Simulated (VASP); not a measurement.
Given:

```
NbC
1.0
    0.00000     2.24131     2.24131
    2.24131     0.00000     2.24131
    2.24131     2.24131     0.00000
Nb C
1 1
Cartesian
  0.00000   0.00000   0.00000
  2.24131   2.24131   2.16631
```

Level of theory: PBE GGA, VASP's PBE PAW potentials (set 64) (plane waves; VASP 6.6.1). Numerical set-up: 600 eV cut-off, 14×14×14 Γ-centred mesh, first-order Methfessel-Paxton smearing of 0.10 eV, potentials Nb_sv C.

### Question
What does the run give for the energy per atom (σ→0), largest force, band gap (on the k-mesh) with the smallest direct gap where there is one?

### Answer

```json
{
  "band gap (on the k-mesh)": "none (metal, semimetal or under 0.01 eV)",
  "energy per atom (σ→0)": "-10.259 eV/atom",
  "largest_force": "0.777 eV/Å"
}
```

The compound is NbC in the rock salt structure. This cell was strained or had an atom moved on purpose. The electron count is odd and the run is not spin-polarised, which forces a metal.
